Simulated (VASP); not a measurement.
# CuRe: structure and properties in VASP

Wanted: the relaxed cell of CuRe and its properties. The steps: relaxing cell and atoms (AM05), second relaxation, density, ELF and potential (AM05), band structure (AM05), total and projected DOS (AM05), core-level energies (AM05), bands along the symmetry lines (AM05 + SOC) and vibrations at Γ (AM05). The cell is invented: it takes the structure of a Materials Project entry for PtAu (space group 166 there), with all of its atoms replaced by other elements, volume scaled by an estimate. It may not be a known or stable phase.

Main program and level: VASP 6.6.1; AM05; plane waves and PAW (Re, Cu), in the first sound run; inputs show where later runs differ.

### 1. Starting point

Before any relaxation, the start is as follows. It takes space group R-3m (No. 166, trigonal). The conventional cell has a = 2.687 Å, b = 2.687 Å, c = 13.589 Å, α = 90.00°, β = 90.00°, γ = 120.00°. Nearest to Re lie 6 Re at 2.69 Å and 6 Cu at 2.74 Å. Nearest to Cu lie 6 Cu at 2.69 Å and 6 Re at 2.74 Å. It derives from PtAu. It takes the structure of a Materials Project entry for PtAu (space group 166 there), with all of its atoms replaced by other elements, volume scaled by an estimate. Farther neighbours are not listed.

As a file:

```
Re Cu
1.0
     1.34326    0.77553    4.52955
    -1.34326    0.77553    4.52955
     0.00000   -1.55107    4.52955
Re Cu
1 1
Cartesian
  0.0000 0.0000 6.7943
  0.0000 0.0000 0.0000
```

### 2. Relaxing cell and atoms (AM05)

Properties are meant for the cell that this level of theory prefers, so cell and atoms are relaxed first (ISIF = 3) until forces and stress are small; EDIFFG sets the threshold. AM05 is built from the electron gas and the surface model, and does well on lattice constants.

Input file INCAR:

```
SYSTEM = CuRe
PREC = Accurate
ENCUT = 400
EDIFF = 1E-06
NELM = 100
ISMEAR = 1
SIGMA = 0.2
LREAL = .FALSE.
ALGO = Normal
GGA = AM
LORBIT = 11
LWAVE = .FALSE.
LCHARG = .FALSE.
IBRION = 2
NSW = 60
ISIF = 3
EDIFFG = -0.01
```

Input file POSCAR:

```
CuRe
1.0
    1.3432620000      0.7755330000      4.5295500000
   -1.3432620000      0.7755330000      4.5295500000
    0.0000000000     -1.5510660000      4.5295500000
Re Cu
1 1
Direct
    0.5000000000      0.5000000000      0.5000000000
    0.0000000000      0.0000000000      0.0000000000
```

Input file KPOINTS:

```
Automatic mesh
0
Gamma
8 8 8
0 0 0
```

The projector-augmented-wave data sets are Re and Cu (PBE family, release 64).

Launch:

```console
> mpirun -np 1 vasp_std
```

What it wrote:

```text
[banner, memory and clock lines left out]
running    1 mpi-ranks, on    1 nodes
 distrk:  each k-point on    1 cores,    1 groups
 distr:  one band on    1 cores,    1 groups

 POSCAR found type information on POSCAR ReCu
 POSCAR found :  2 types and       2 ions
|                                                                             |
|               ----> ADVICE to this user running VASP <----                  |
|                                                                             |
|     You enforced a specific xc type in the INCAR file but a different       |
|     [... a line on the potential file left out ...]
|     I HOPE YOU KNOW WHAT YOU ARE DOING!                                     |
|                                                                             |

 LDA part: xc-table for (Slater+PW92), standard interpolation
 POSCAR, INCAR and KPOINTS ok, starting setup
 FFT: planning ... GRIDC
 FFT: planning ... GRID_SOFT
 FFT: planning ... GRID
 WAVECAR not read
 entering main loop
       N       E                     dE             d eps       ncg     rms          rms(c)
DAV:   1     0.605161712059E+02    0.60516E+02   -0.78158E+03  2569   0.175E+03
DAV:   2    -0.161462891051E+02   -0.76662E+02   -0.70375E+02  2600   0.322E+02
DAV:   3    -0.188005373001E+02   -0.26542E+01   -0.25456E+01  2462   0.604E+01
DAV:   4    -0.188876714866E+02   -0.87134E-01   -0.85689E-01  2569   0.108E+01
DAV:   5    -0.188888213836E+02   -0.11499E-02   -0.11494E-02  2448   0.106E+00    0.283E+01
DAV:   6    -0.214517746786E+02   -0.25630E+01   -0.41568E+01  2493   0.282E+02    0.180E+01
DAV:   7    -0.165349606132E+02    0.49168E+01   -0.13493E+01  2475   0.124E+02    0.510E+00
DAV:   8    -0.165774207727E+02   -0.42460E-01   -0.15837E+00  3103   0.459E+01    0.269E+00
DAV:   9    -0.164810771765E+02    0.96344E-01   -0.65269E-01  2834   0.397E+01    0.110E+00
DAV:  10    -0.164629007709E+02    0.18176E-01   -0.70885E-02  2842   0.111E+01    0.165E-01
DAV:  11    -0.164628508780E+02    0.49893E-04   -0.40699E-03  2817   0.801E-01    0.789E-02
DAV:  12    -0.164627457640E+02    0.10511E-03   -0.70565E-04  2898   0.127E+00    0.497E-02
DAV:  13    -0.164627110091E+02    0.34755E-04   -0.97853E-05  3041   0.425E-01    0.135E-02
DAV:  14    -0.164627086886E+02    0.23205E-05   -0.13631E-05  2782   0.150E-01    0.378E-03
DAV:  15    -0.164627085504E+02    0.13824E-06   -0.15043E-06  1137   0.189E-02
   1 F= -.16462709E+02 E0= -.16461821E+02  d E =-.164627E+02
 curvature:   0.00 expect dE= 0.000E+00 dE for cont linesearch  0.000E+00
 trial: gam= 0.00000 g(F)=  0.197E-58 g(S)=  0.681E+00 ort = 0.000E+00 (trialstep = 0.100E+01)
 search vector abs. value=  0.681E+00
 bond charge predicted
       N       E                     dE             d eps       ncg     rms          rms(c)
DAV:   1    -0.336737184522E+02   -0.17211E+02   -0.31525E+02  2138   0.958E+02    0.562E+01
DAV:   2    -0.587873115760E+02   -0.25114E+02   -0.35832E+02  2260   0.874E+02    0.390E+01
DAV:   3    -0.209688691000E+02    0.37818E+02   -0.97550E+01  2507   0.204E+02    0.147E+01
DAV:   4    -0.163373232868E+02    0.46315E+01   -0.28534E+01  2808   0.195E+02    0.887E+00
DAV:   5    -0.159339572444E+02    0.40337E+00   -0.31164E+00  2868   0.780E+01    0.326E+00
DAV:   6    -0.159533101612E+02   -0.19353E-01   -0.18904E-01  2812   0.740E+00    0.106E+00
DAV:   7    -0.159463998875E+02    0.69103E-02   -0.15820E-01  2874   0.208E+01    0.865E-01
DAV:   8    -0.159398632566E+02    0.65366E-02   -0.13626E-02  3008   0.485E+00    0.434E-01
DAV:   9    -0.159379484594E+02    0.19148E-02   -0.38831E-03  2853   0.302E+00    0.123E-01
DAV:  10    -0.159378879380E+02    0.60521E-04   -0.69570E-04  3151   0.987E-01    0.406E-02
DAV:  11    -0.159378840829E+02    0.38550E-05   -0.29511E-05  2844   0.100E-01    0.201E-02
DAV:  12    -0.159378774842E+02    0.65987E-05   -0.60283E-05  2858   0.447E-01    0.175E-02
DAV:  13    -0.159378748939E+02    0.25903E-05   -0.63150E-06  1878   0.863E-02    0.750E-03
DAV:  14    -0.159378742624E+02    0.63152E-06   -0.10297E-06   955   0.630E-02
   2 F= -.15937874E+02 E0= -.15937686E+02  d E =0.524834E+00
[... from here on, the cycles between the ionic steps are left out ...]
   3 F= -.16580559E+02 E0= -.16579619E+02  d E =-.117850E+00
   4 F= -.16580923E+02 E0= -.16579987E+02  d E =-.118214E+00
   5 F= -.16580938E+02 E0= -.16580005E+02  d E =-.118229E+00
   6 F= -.16584061E+02 E0= -.16582935E+02  d E =-.312354E-02
   7 F= -.16584489E+02 E0= -.16583406E+02  d E =-.355128E-02
   8 F= -.16584489E+02 E0= -.16583404E+02  d E =-.355136E-02
   9 F= -.16584381E+02 E0= -.16583273E+02  d E =-.344309E-02
  10 F= -.16584484E+02 E0= -.16583394E+02  d E =-.354588E-02
  11 F= -.16584421E+02 E0= -.16583329E+02  d E =0.628058E-04
  12 F= -.16584503E+02 E0= -.16583413E+02  d E =-.198861E-04
 curvature:  -0.13 expect dE=-0.234E-05 dE for cont linesearch -0.382E-06
 ZBRENT: interpolating
 opt :   0.3268  next Energy=   -16.584504 (dE=-0.202E-04)
 bond charge predicted
       N       E                     dE             d eps       ncg     rms          rms(c)
DAV:   1    -0.165845065711E+02   -0.29820E-05   -0.61137E-05  2154   0.374E-01    0.223E-02
DAV:   2    -0.165845082993E+02   -0.17282E-05   -0.47560E-05  2742   0.345E-01    0.190E-02
DAV:   3    -0.165845028971E+02    0.54022E-05   -0.18515E-05  2723   0.231E-01    0.451E-03
DAV:   4    -0.165845027049E+02    0.19217E-06   -0.24953E-07   860   0.148E-02
  13 F= -.16584503E+02 E0= -.16583412E+02  d E =-.191746E-04
 curvature:  -0.12 expect dE=-0.211E-05 dE for cont linesearch -0.932E-07
 trial: gam= 0.09865 g(F)=  0.182E-58 g(S)=  0.176E-04 ort =-0.112E-04 (trialstep = 0.728E+00)
 search vector abs. value=  0.170E-04
 reached required accuracy - stopping structural energy minimisation
```

Elapsed: 3.2 min, on 1 MPI rank of AMD EPYC 9R14 (Zen 4), shared host; peak memory 0.17 GiB.

The logs omit lines about the potential files and the build; timing stands in the text.

From OUTCAR (step 2):

```text
ion  position               nearest neighbor table
   1  0.500  0.500  0.500-   2 2.74   2 2.74   2 2.74   2 2.74   2 2.74   2 2.74
   2  0.000  0.000  0.000-   1 2.74   1 2.74   1 2.74   1 2.74   1 2.74   1 2.74

  LATTYP: Found a trigonal (rhomboedric) cell.
 ALAT       =     4.7877580805
 COS(alpha) =     0.8425700655

 Subroutine GETGRP returns: Found 12 space group operations
 (whereof 12 operations were pure point group operations)

The static configuration has the point symmetry D_3d.

 Found     65 irreducible k-points:

   k-points           NKPTS =     65   k-points in BZ     NKDIM =     65   number of bands    NBANDS=     13

   dimension x,y,z NGX =    32 NGY =   32 NGZ =   32
   dimension x,y,z NGXF=    64 NGYF=   64 NGZF=   64

   ENCUT  =  400.0 eV  29.40 Ry    5.42 a.u.   7.81  7.81  7.81*2*pi/ulx,y,z

   NELECT =      18.0000    total number of electrons

 k-points in reciprocal lattice and weights: Automatic mesh
   0.00000000  0.00000000  0.00000000       0.002
   0.12500000  0.00000000  0.00000000       0.012
   0.25000000  0.00000000  0.00000000       0.012
   0.37500000 -0.00000000 -0.00000000       0.012
   0.50000000  0.00000000  0.00000000       0.006
   0.12500000  0.12500000  0.00000000       0.012
   0.25000000  0.12500000 -0.00000000       0.023
   0.37500000  0.12500000  0.00000000       0.023
   0.50000000  0.12500000 -0.00000000       0.023
[...]
-0.37500000  0.50000000  0.37500000       0.012
   0.50000000  0.50000000  0.50000000       0.002

 average (electrostatic) potential at core
       1 -38.9383       2 -63.2819

 E-fermi :   8.0618

 k-point     1 :       0.0000    0.0000    0.0000
  band No.  band energies     occupation
    ...
      6       4.9269      2.00000
      7       4.9269      2.00000
      8       6.8136      2.00000
      9       6.8136      2.00000
     10       7.1593      2.00000
     11      10.3726     -0.00000
     12      10.3726     -0.00000
     13      14.8123      0.00000

 k-point     2 :       0.1250    0.0000    0.0000
  band No.  band energies     occupation
    ...
      6       4.8290      2.00000
      7       5.0062      2.00000
      8       6.0314      2.00000
      9       6.6134      2.00000
     10       7.3979      2.00003
     11      10.0932     -0.00000
     12      11.3614     -0.00000
     13      14.9527      0.00000

 k-point     3 :       0.2500    0.0000    0.0000
  band No.  band energies     occupation
    ...
      5       4.6070      2.00000
      6       5.0051      2.00000
      7       5.2544      2.00000
      8       5.3864      2.00000
      9       6.5077      2.00000
     10       9.1722     -0.00000
     11       9.4476     -0.00000
     12      12.6025      0.00000
     13      15.8556      0.00000

  Total       -0.0135281     -0.0135281      0.0190747      0.0000000      0.0000000      0.0000000
  in kB       -0.8261647     -0.8261653      1.1648986      0.0000000      0.0000000      0.0000000
  external PRESSURE =      -0.1624771 kB  Pullay stress =       0.0000000 kB

  energy-cutoff  :      400.00
  volume of cell :       26.23
      direct lattice vectors                 reciprocal lattice vectors
     1.315515296  0.759513413  4.376197769     0.380079199  0.219438741  0.076169623
    -1.315515296  0.759513413  4.376197769    -0.380079199  0.219438741  0.076169623
    -0.000000000 -1.519026825  4.376197769     0.000000000 -0.438877481  0.076169623

 POSITION                                       TOTAL-FORCE (eV/Angst)
 -----------------------------------------------------------------------------------
     -0.00000      0.00000      6.56430         0.000000      0.000000      0.000000
     -1.31552     -0.75951      8.75240        -0.000000     -0.000000     -0.000000
 -----------------------------------------------------------------------------------
    total drift:                               -0.000000     -0.000000     -0.000000

  FREE ENERGIE OF THE ION-ELECTRON SYSTEM (eV)
  ---------------------------------------------------
  free  energy   TOTEN  =       -16.5845027049 eV

  energy  without entropy=      -16.5812307604  energy(sigma->0) =      -16.58341206

 reached required accuracy - stopping structural energy minimisation

 total charge
# of ion       s       p       d       tot
------------------------------------------
    1        0.649   0.635   4.872   6.156
    2        0.457   0.482   9.121  10.059
--------------------------------------------------
tot          1.105   1.117  13.993  16.215

[... 3 further parts left out ...]
```

CONTCAR:

```
CuRe
   1.00000000000000
     1.3155152956674805    0.7595134125512235    4.3761977690733307
    -1.3155152956674805    0.7595134125512235    4.3761977690733307
    -0.0000000000000000   -1.5190268251024470    4.3761977690733307
  Re              Cu
     1     1
Direct
     0.5000000000000000    0.5000000000000000    0.5000000000000000
     0.0000000000000000    1.0000000000000000    1.0000000000000000
```

The k-mesh is coarse for a metal. The PAW data sets were made with PBE, which is usual practice but a small mismatch for other functionals. The data set Re keeps the semicore shell frozen, which is cheaper and a little less accurate. The run keeps the 12 symmetry operations of its start, so it cannot find a distortion of lower symmetry.

Relaxation path:

| step | energy less that of the first step (eV) | largest force (eV/Å) | pressure (GPa) | volume (Å³) |
| --- | --- | --- | --- | --- |
| 1 | 0.0000 | 0.0000 | -17.36 | 28.31 |
| 2 | 0.5248 | 0.0000 | 62.56 | 22.48 |
| 3 | -0.1179 | 0.0000 | -1.09 | 26.39 |
| 4 | -0.1182 | 0.0000 | -0.20 | 26.31 |
| 5 | -0.1182 | 0.0000 | 0.21 | 26.27 |
| 6 | -0.1214 | 0.0000 | 0.33 | 26.19 |
| 7 | -0.1218 | 0.0000 | 0.31 | 26.21 |
| 8 | -0.1218 | 0.0000 | -0.19 | 26.21 |
| 9 | -0.1217 | 0.0000 | 0.28 | 26.20 |
| 10 | -0.1218 | 0.0000 | 0.30 | 26.21 |
| 11 | -0.1217 | 0.0000 | -0.59 | 26.28 |
| 12 | -0.1218 | 0.0000 | 0.04 | 26.23 |
| 13 | -0.1218 | 0.0000 | -0.02 | 26.23 |

| conventional cell, symmetrised | before | after | change |
| --- | --- | --- | --- |
| a (Å) | 2.687 | 2.631 | -2.1 % |
| b (Å) | 2.687 | 2.631 | -2.1 % |
| c (Å) | 13.589 | 13.129 | -3.4 % |
| volume (Å³/atom) | 14.16 | 13.12 | -7.3 % |

The relaxed structure:

```xyz
2
Lattice="1.3155 0.7595 4.3762 -1.3155 0.7595 4.3762 0.0000 -1.5190 4.3762" Properties=species:S:1:pos:R:3 pbc="T T T"
Re    0.0000    0.0000    6.5643
Cu    0.0000    0.0000    0.0000
```

Numbers from this step:

| Item | Value |
| --- | --- |
| electrons | 18 |
| bands | 13 |
| irreducible k-points | 65 |
| symmetry operations | 12 |
| free energy (TOTEN) | -16.58 eV |
| energy at zero smearing | -16.58 eV |
| Fermi energy | 8.062 eV |
| pressure | -0.01625 GPa |
| metallic, judged on the points sampled | yes |
| SCF cycles over all ionic steps | 97 |

It ends with forces that vanish by symmetry and a pressure of -0.02 GPa.

[end of part 1 of 5]

[Lines on the potential files, build, host, timing and source positions are cut from VASP's logs without a mark.]

[Logs are printed without paths, hosts, clocks, repeated set-up lines and the standing remarks that a program may print on its own settings, such as how far it seeks lower states.]

[Hosts, paths, dates, database ids (printed as entryN), source tags and the programs' standing remarks are cut or masked in the printed files.]

[A measured line is paired with the nearest computed mode of its activity, which favours agreement.]

[In band tables of VASP the shares of atoms and orbitals are scaled to a sum of 1 inside the atoms' spheres.]
